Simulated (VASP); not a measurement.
The input files of a VASP run:

**INCAR**
```
SYSTEM = ZnSe
PREC = Accurate
ENCUT = 400
EDIFF = 1E-6
NELM = 100
ALGO = Normal
LREAL = .FALSE.
LASPH = .TRUE.
ISMEAR = 0
SIGMA = 0.05
GGA = PE
LMAXMIX = 4
LWAVE = .FALSE.
LCHARG = .FALSE.
ISIF = 2
```

File KPOINTS:
```
Automatic mesh
0
Gamma
6 6 6
0 0 0
```

### POSCAR
```
ZnSe
1
    0.0000000000     2.8350463554     2.8349859969
    2.8349972510     0.0000000000     2.8350426654
    2.8349571744     2.8349657623     0.0000000000
Zn Se
1 1
Direct
  0.0000000000   0.0000000000   0.0000000000
  0.2500000000   0.2500000000   0.2500000000
```

POTCAR, in this order: Zn Se (PBE.64 set). Program: vasp_std.

**Question.** One choice in this input is risky. Which, and does it do harm here?

**Answer.** The risk: the lattice vectors carry noise above the default SYMPREC. VASP then finds only 2 of the 24 symmetry operations, warns of inconsistent Bravais lattices and computes 68 k-points instead of 16. This harms the cost, but not the energy or pressure: the run (PBE GGA, plane waves, VASP's PBE PAW potentials (set 64)) converges to the same energy and pressure as with exact fcc lattice vectors.
### OSZICAR
```
       N       E                     dE             d eps       ncg     rms          rms(c)
DAV:   1     0.766585940096E+02    0.76659E+02   -0.78494E+03  1768   0.130E+03
DAV:   2    -0.164170444193E+01   -0.78300E+02   -0.74759E+02  1943   0.245E+02
DAV:   3    -0.626282865975E+01   -0.46211E+01   -0.46030E+01  2108   0.620E+01
DAV:   4    -0.630413487874E+01   -0.41306E-01   -0.41297E-01  1983   0.628E+00
DAV:   5    -0.630436378078E+01   -0.22890E-03   -0.22890E-03  2078   0.446E-01    0.495E+00
DAV:   6    -0.603154122830E+01    0.27282E+00   -0.69131E-01  2608   0.291E+01    0.374E+00
DAV:   7    -0.601393156340E+01    0.17610E-01   -0.19571E-01  2013   0.442E+00    0.156E+00
DAV:   8    -0.601412518109E+01   -0.19362E-03   -0.43089E-03  2207   0.676E-01    0.475E-01
DAV:   9    -0.601437904075E+01   -0.25386E-03   -0.11322E-03  1993   0.299E-01    0.677E-02
DAV:  10    -0.601446890165E+01   -0.89861E-04   -0.14417E-04  1981   0.116E-01    0.178E-02
DAV:  11    -0.601448145206E+01   -0.12550E-04   -0.32485E-05  1991   0.612E-02    0.588E-03
DAV:  12    -0.601448276812E+01   -0.13161E-05   -0.38533E-06  2133   0.193E-02    0.408E-03
DAV:  13    -0.601448278401E+01   -0.15890E-07   -0.61086E-07  1269   0.818E-03
   1 F= -.60144828E+01 E0= -.60144828E+01  d E =-.189080E-14
```

The compound is ZnSe in the zinc blende structure. The cell was not relaxed at this level.
